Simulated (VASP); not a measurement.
Computed with PBEsol GGA, VASP's PBE PAW potentials (set 64) (plane waves; VASP).

A VASP calculation is set up with these files.

INCAR:
```
! general
SYSTEM   =  PbF2(110) slab
PREC     =  Normal
ENCUT    =  450
LREAL    =  Auto
LASPH    =  .TRUE.

! electronic loop
EDIFF    =  1E-6   ! SCF stop (eV)
NELM     =  100   ! most electronic steps
NELMIN   =  4
ALGO     =  Normal   ! blocked Davidson
LMAXMIX  =  4   ! l cut-off of mixed one-centre charges

! smearing
ISMEAR   =  0
SIGMA    =  0.05   ! width (eV)

! functional
GGA      =  PS   ! PBEsol

! output
LWAVE    =  .FALSE.
LCHARG   =  .FALSE.
LORBIT   =  11
LVHAR    =  .TRUE.

! other
LDIPOL   =  .TRUE.
IDIPOL   =  3
DIPOL    =  0.5 0.5 0.5
```

### POSCAR
```
PbF2(110) slab
1.0
  4.1688982290   0.0000000000   0.0000000000
  0.0000000000   5.8957128090   0.0000000000
  0.0000000000   0.0000000000  27.3948593387
Pb F
6 12
Cart
  0.0000000000   0.0000000000   8.5942960625
  2.0844491145   2.9478564045  10.4132179338
  0.0000000000   0.0000000000  12.7328318167
  2.0844491145   2.9478564045  14.6620275220
  0.0000000000   0.0000000000  16.9816414049
  2.0844491145   2.9478564045  18.8005632762
  2.0844491145   1.3933859569   8.5978888928
  0.0000000000   1.4212730075  10.4638290269
  0.0000000000   4.4744398015  10.4638290269
  2.0844491145   4.5023268521   8.5978888928
  2.0844491145   1.4699734807  12.6834311572
  0.0000000000   1.4778829238  14.7114281815
  0.0000000000   4.4178298852  14.7114281815
  2.0844491145   4.4257393283  12.6834311572
  2.0844491145   1.5265833970  16.9310303118
  0.0000000000   1.5544704476  18.7969704459
  0.0000000000   4.3412423614  18.7969704459
  2.0844491145   4.3691294120  16.9310303118
```

KPOINTS:
```
kpoints
0
Gamma
  5 4 1
0 0 0
```

POTCAR, in this order: Pb_d F (PBE.64 set). Program: vasp_std. Read from the step before: WAVECAR.

Q: What will the output report for the number of irreducible k-points (NKPTS), largest plane-wave count, number of space-group operations, FFT grid (NGX, NGY, NGZ)?

A: 
```json
{
  "number of irreducible k-points (NKPTS)": "9",
  "largest_plane_wave_count": "14625",
  "number_of_space_group_operations": "8",
  "FFT grid (NGX, NGY, NGZ)": "24 × 32 × 144"
}
```

The cell is a thin slab with vacuum, built from PbF2 (fluorite, the β form): (110) face.
